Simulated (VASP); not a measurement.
InGaO: relaxation of cell and atoms with PBE

InGaO:

```xyz
12
Lattice="3.2017 -0.0260 0.0250 -3.2468 5.3871 0.0136 0.1116 0.0994 14.3624" Properties=species:S:1:pos:R:3 pbc="T T T"
In    0.0807    1.7637    8.6326
In   -1.5841    4.5053    8.6329
In    1.6204    0.9259    5.8515
In    0.1606    3.5767    5.8314
Ga   -3.1373    5.3195    1.2559
Ga   -1.5996    2.7005    1.2418
Ga    0.0067    5.4082   13.0193
Ga   -1.5586    2.8473   13.1430
O    -0.0668    1.7917    2.0440
O    -1.6317    4.4475    1.9812
O     1.6700    0.9697   12.4003
O     0.1512    3.6403   12.4054
```

The cell was built by a generator and needn't be a form met in nature.

```json
{
 "Program": "VASP 6.6.1",
 "Task": "relaxation of cell and atoms",
 "Functional": "PBE",
 "Potentials or basis": "VASP PAW PBE potentials, release 64 (In_d, Ga_d, O)",
 "Cutoff": "520 eV",
 "k mesh": "4 × 4 × 2",
 "Occupations": "gaussian, width 0.15 eV",
 "Spin": "no spin polarisation",
 "Further INCAR settings": "PREC = Normal; LREAL = Auto; ALGO = Fast; EDIFF = 1e-05; ISYM = 0; IBRION = 2; EDIFFG = -0.03; NSW = 110; ISIF = 3"
}
```

```json
{
 "Relaxed volume": "20.87 Å³/atom",
 "Relaxed cell": "a = 3.087 Å, b = 6.336 Å, c = 14.675 Å, α = 90.12°, β = 89.92°, γ = 119.26°",
 "Space group after relaxing (to 0.05 Å)": "P1 (No. 1)",
 "Energy gained by relaxing": "60.6 meV/atom",
 "Ionic steps": "24",
 "Pressure after relaxing": "-0.1 GPa",
 "Largest force after relaxing": "0.027 eV/Å",
 "Band gap on the k mesh": "none (metal or under the smearing width)"
}
```

Forces on the atoms (eV/Å):
```
In  -0.011  0.002  0.003
In   0.008  0.000  0.013
In   0.019  0.005 -0.017
In  -0.024 -0.001  0.012
Ga  -0.001 -0.001  0.020
Ga   0.009  0.002 -0.001
Ga  -0.014 -0.009  0.006
Ga   0.008  0.009  0.001
O   -0.008 -0.014 -0.006
O    0.003 -0.011  0.008
O    0.014  0.014 -0.014
O   -0.002  0.005 -0.024
```

Stress tensor (GPa, compression positive):
```
-0.06  0.01  0.02
 0.01 -0.13  0.01
 0.02  0.01 -0.19
```

Step by step:
| step | energy change (eV) | largest force (eV/Å) | pressure (GPa) | volume (Å³) |
| --- | --- | --- | --- | --- |
| 1 | 0.0000 | 1.5809 | 1.22 | 246.48 |
| 2 | -0.3822 | 0.5130 | -1.14 | 252.08 |
| 3 | -0.3859 | 0.5967 | -0.94 | 252.64 |
| 4 | -0.5575 | 0.6813 | -0.22 | 249.75 |
| 5 | -0.5709 | 0.8425 | 0.18 | 248.90 |
| 6 | -0.6596 | 0.3077 | 0.05 | 248.72 |
| 7 | -0.6621 | 0.3698 | 0.08 | 248.69 |
| 8 | -0.6928 | 0.2106 | -0.36 | 249.09 |
| 9 | -0.7048 | 0.1890 | -0.25 | 249.38 |
| 10 | -0.7032 | 0.3761 | -0.46 | 249.95 |
| 11 | -0.7079 | 0.2585 | 0.22 | 249.59 |
| 12 | -0.7217 | 0.1217 | -0.21 | 251.33 |
| 13 | -0.7217 | 0.1262 | -0.26 | 251.38 |
| 14 | -0.7251 | 0.0872 | 0.02 | 250.20 |
| 15 | -0.7251 | 0.0831 | -0.04 | 250.25 |
| 16 | -0.7251 | 0.0867 | 0.14 | 250.22 |
| 17 | -0.7260 | 0.1127 | -0.31 | 250.43 |
| 18 | -0.7263 | 0.0656 | 0.04 | 250.36 |
| 19 | -0.7262 | 0.0843 | -0.10 | 250.37 |
| 20 | -0.7263 | 0.0684 | -0.05 | 250.37 |
| 21 | -0.7272 | 0.0539 | 0.38 | 250.15 |
| 22 | -0.7271 | 0.0498 | 0.00 | 250.17 |
| 23 | -0.7272 | 0.0525 | 0.06 | 250.16 |
| 24 | -0.7278 | 0.0267 | -0.13 | 250.45 |

Final structure:
```
In Ga O
1.0
     3.08741   -0.00426    0.00419
    -3.08969    5.53213   -0.00839
     0.00019   -0.01349   14.67494
In Ga O
4 4 4
Direct
  0.33068 0.32265 0.61267
  0.31531 0.82271 0.61176
  0.67019 0.16387 0.39381
  0.69945 0.66439 0.39204
  0.99194 0.99341 0.08476
  0.99212 0.49282 0.08508
  0.00388 0.00068 0.91319
  0.00301 0.50018 0.91350
  0.32250 0.32362 0.13529
  0.32171 0.82376 0.13475
  0.67332 0.16999 0.86294
  0.67337 0.66996 0.86340
```

Levels at points of the mesh, in eV from the Fermi level:
```csv
k point,band 60,band 61,band 62,band 63,band 64,band 65,band 66,band 67,band 68,band 69
"(0.00, 0.00, 0.00)",-3.19,-2.98,-2.38,-2.05,-1.89,-1.87,-0.81,1.02,1.47,2.14
"(0.50, 0.00, 0.00)",-2.95,-2.19,-2.17,-1.82,-1.79,-1.68,-1.68,0.90,0.90,2.42
"(0.00, 0.50, 0.00)",-4.28,-2.17,-2.16,-0.85,-0.84,1.37,1.37,2.56,2.59,3.42
"(0.50, 0.50, 0.00)",-3.09,-1.96,-1.95,0.47,0.52,1.10,1.18,1.66,1.79,2.15
"(0.00, 0.00, 0.50)",-3.19,-2.65,-2.37,-2.32,-2.12,-1.88,-0.49,1.03,1.14,2.16
"(0.50, 0.00, 0.50)",-2.95,-2.14,-2.12,-1.86,-1.83,-1.69,-1.68,0.90,0.91,2.45
"(0.00, 0.50, 0.50)",-4.28,-2.12,-2.10,-0.92,-0.92,1.58,1.59,2.20,2.22,3.42
"(0.50, 0.50, 0.50)",-3.09,-1.96,-1.95,0.47,0.52,1.10,1.18,1.66,1.79,2.17
```

Wall time 16 min on 4 MPI ranks on Intel(R) Xeon(R) Platinum 8259CL CPU @ 2.50GHz (Skylake/Cascade Lake) (shared host), peak memory 0.39 GiB a rank.

Caveat: the k mesh is coarse (spacing up to 0.58 Å⁻¹), so the values aren't converged.
